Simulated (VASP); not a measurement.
Data:

```
InSi63
1.0
   10.93707     0.00000     0.00000
    0.00000    10.93707     0.00000
    0.00000     0.00000    10.93707
Si In
63 1
Direct
  0.50000   0.00000   0.00000
  0.62500   0.12500   0.12500
  0.75000   0.25000   0.00000
  0.87500   0.37500   0.12500
  0.75000   0.00000   0.25000
  0.87500   0.12500   0.37500
  0.00000   0.00000   0.00000
  0.12500   0.12500   0.12500
  0.25000   0.25000   0.00000
  0.37500   0.37500   0.12500
  0.50000   0.50000   0.00000
  0.62500   0.62500   0.12500
  0.75000   0.75000   0.00000
  0.87500   0.87500   0.12500
  0.25000   0.00000   0.25000
  0.37500   0.12500   0.37500
  0.50000   0.25000   0.25000
  0.62543   0.37930   0.37866
  0.75000   0.50000   0.25000
  0.87500   0.62500   0.37500
  0.50000   0.00000   0.50000
  0.62500   0.12500   0.62500
  0.75000   0.25000   0.50000
  0.87500   0.37500   0.62500
  0.75000   0.00000   0.75000
  0.87500   0.12500   0.87500
  0.00000   0.50000   0.00000
  0.12500   0.62500   0.12500
  0.25000   0.75000   0.00000
  0.37500   0.87500   0.12500
  0.00000   0.25000   0.25000
  0.12500   0.37500   0.37500
  0.25000   0.50000   0.25000
  0.37597   0.62676   0.37537
  0.50000   0.75000   0.25000
  0.62500   0.87500   0.37500
  0.00000   0.00000   0.50000
  0.12500   0.12500   0.62500
  0.25000   0.25000   0.50000
  0.37612   0.37931   0.62652
  0.62281   0.62123   0.62660
  0.75000   0.75000   0.50000
  0.87500   0.87500   0.62500
  0.25000   0.00000   0.75000
  0.37500   0.12500   0.87500
  0.50000   0.25000   0.75000
  0.62500   0.37500   0.87500
  0.75000   0.50000   0.75000
  0.87500   0.62500   0.87500
  0.00000   0.75000   0.25000
  0.12500   0.87500   0.37500
  0.00000   0.50000   0.50000
  0.12500   0.62500   0.62500
  0.25000   0.75000   0.50000
  0.37500   0.87500   0.62500
  0.00000   0.25000   0.75000
  0.12500   0.37500   0.87500
  0.25000   0.50000   0.75000
  0.37500   0.62500   0.87500
  0.50000   0.75000   0.75000
  0.62500   0.87500   0.87500
  0.00000   0.75000   0.75000
  0.12500   0.87500   0.87500
  0.49951   0.49746   0.50355
```

The numbers are results of PBE GGA, VASP's PBE PAW potentials (set 64) (plane waves; VASP), not measurements. Run with PREC = Normal, LREAL = Auto, ISYM = 0, EDIFF = 1E-5, 400 eV cut-off, 1×1×1 Γ-centred mesh, Gaussian smearing of 0.050 eV, potentials Si In. Starting moments (MAGMOM): 64*0.0156. The cell's moment is fixed (NUPDOWN = 1).

The supercell is sampled at Γ alone, which is coarse: total energies, pressure and levels can be off, energies of defects by several tenths of an eV.

Q: The ions are relaxed. Predict the relaxed structure.

A: 
```
InSi63
1.0
   10.93707     0.00000     0.00000
    0.00000    10.93707     0.00000
    0.00000     0.00000    10.93707
Si In
63 1
Cartesian
  5.46433  10.93632   0.00092
  6.83705   1.35373   1.35730
  8.20226   2.73274  10.93690
  9.58700   4.10352   1.35552
  8.20256  10.93475   2.73576
  9.58931   1.35249   4.10538
 10.93533  10.93555  10.93475
  1.37149   1.37094   1.37189
  2.73527   2.73487   0.00191
  4.10616   4.10531   1.37435
  5.46742   5.46738  10.93706
  6.83425   6.83393   1.37099
  8.20025   8.20071  10.93705
  9.56835   9.56847   1.37176
  2.73520   0.00331   2.73557
  4.10739   1.37467   4.10561
  5.48175   2.71205   2.71043
  6.94894   4.00697   4.00764
  8.23048   5.45614   2.70425
  9.56973   6.83355   4.10293
  5.46768  10.93642   5.46755
  6.83325   1.37248   6.83253
  8.23142   2.70441   5.45374
  9.57067   4.10142   6.83371
  8.19853   0.00198   8.19939
  9.56851   1.37047   9.56873
 10.93360   5.46477   0.00201
  1.35273   6.83767   1.35612
  2.73334   8.20337   0.00010
  4.10364   9.58938   1.35504
  0.00190   2.73468   2.73459
  1.37284   4.10653   4.10491
  2.70937   5.48026   2.70810
  4.00245   6.94913   4.00348
  5.45524   8.23069   2.70352
  6.83303   9.56867   4.10378
 10.93330  10.93464   5.46442
  1.35393   1.35309   6.83793
  2.70899   2.71017   5.47732
  3.99410   4.00116   6.96025
  6.94985   6.94791   6.96077
  8.22246   8.22184   5.47395
  9.58369   9.58569   6.83946
  2.73521  10.93533   8.20179
  4.10490   1.35177   9.59065
  5.45538   2.70366   8.23179
  6.83383   4.10101   9.57266
  8.22994   5.47063   8.23063
  9.58914   6.83847   9.58977
 10.93551   8.20355   2.73557
  1.35215   9.59085   4.10565
 10.93619   5.46793   5.46745
  1.36987   6.83537   6.83347
  2.70352   8.23196   5.45320
  4.10258   9.56949   6.83341
 10.93636   2.73440   8.20228
  1.34965   4.10477   9.59352
  2.69839   5.45888   8.23567
  4.10096   6.83478   9.57329
  5.47195   8.22888   8.23016
  6.83795   9.58975   9.58987
  0.00009   8.20099   8.19942
  1.37033   9.56917   9.56916
  5.45587   5.45910   5.46473
``` The cell ends with 1.00 μB, on the first 30 sites 0.01 0.01 0.00 0.01 0.00 0.01 0.01 0.00 0.00 0.00 0.00 0.00 0.00 0.01 0.00 0.00 0.01 0.01 0.01 0.00 0.00 0.00 0.00 0.00 0.00 0.01 0.01 0.01 0.00 0.01 μB.

Q: How much energy does the relaxation gain?

A: The energy (σ→0) changes by -18.9 meV/atom, in 10 ionic steps.

The cell is a supercell with a defect, built from Si (diamond): In_Si.
